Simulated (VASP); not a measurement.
Data:

```
CELL_PARAMETERS angstrom
      0.00000     2.99686     2.99686
      2.99686     0.00000     2.99686
      2.99686     2.99686     0.00000
ATOMIC_POSITIONS crystal
  Rb 0.50000 0.50000 0.50000
  H  0.00000 0.00000 0.00000
```

Computed with r2SCAN meta-GGA with spin-orbit coupling, VASP's PBE PAW potentials (set 64) (plane waves; VASP). Numerical set-up: 400 eV cut-off, 7×7×7 Γ-centred mesh, Gaussian smearing of 0.050 eV, potentials Rb_sv H.

Q: Give the energies of bands 9 to 17 at the high-symmetry points, in eV from the valence-band maximum.

A: 
```csv
band,Γ,X,U,L,W
9,-1.83,-0.76,-0.45,0.00,-0.42
10,-1.83,-0.76,-0.45,0.00,-0.42
11,7.36,4.96,4.84,3.32,5.32
12,7.36,4.96,4.84,3.32,5.32
13,7.45,5.87,5.60,6.82,5.38
14,7.45,5.87,5.60,6.82,5.38
15,7.45,9.62,8.19,6.84,6.87
16,7.45,9.67,8.19,6.84,6.87
17,7.47,9.72,8.57,8.59,10.76
```

The gap is direct, 3.32 eV, from the valence maximum at L to the conduction minimum at L.

The structure comes from a computed database's RbH entry (Fm-3m); how it stands against other phases isn't given here. It was relaxed first.
